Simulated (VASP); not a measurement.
```
BeCd3Se4
1.0
   -0.01957     5.83043     5.88347
    5.83043    -0.01957     5.88347
    2.90543     2.90543     0.00000
Cd Se Be
3 4 1
Direct
  0.99543   0.99543   0.00913
  0.99368   0.50682   0.99949
  0.50682   0.99368   0.99949
  0.12604   0.12604   0.24792
  0.16478   0.61150   0.22372
  0.61150   0.16478   0.22372
  0.60282   0.60282   0.29436
  0.49892   0.49892   0.00217
```

Level of theory: PBEsol GGA, VASP's PBE PAW potentials (set 64) (plane waves; VASP). Settings: 400 eV cut-off, 4×4×7 Γ-centred mesh, tetrahedra with Blöchl corrections, potentials Cd Se Be.

The cores are frozen, which limits the accuracy of field gradients.

Q: Give the principal components of the electric field gradient (V/Å²) and the asymmetry η at each nucleus.

A: 
| atom | Vxx | Vyy | Vzz | η |
|---|---|---|---|---|
| Cd1 | -17.8 | -9.5 | 27.3 | 0.30 |
| Cd2 | 23.8 | 3.4 | -27.2 | 0.75 |
| Cd3 | 23.8 | 3.4 | -27.2 | 0.75 |
| Se4 | 10.9 | 8.9 | -19.8 | 0.10 |
| Se5 | -28.0 | -25.4 | 53.4 | 0.05 |
| Se6 | -28.0 | -25.4 | 53.4 | 0.05 |
| Se7 | 32.8 | 16.2 | -49.0 | 0.34 |
| Be8 | 1.1 | 0.6 | -1.7 | 0.27 |

The structure was generated: BeCd3Se4 was put into an ordered model structure (Amm2), which need not be its known phase. It was relaxed first.
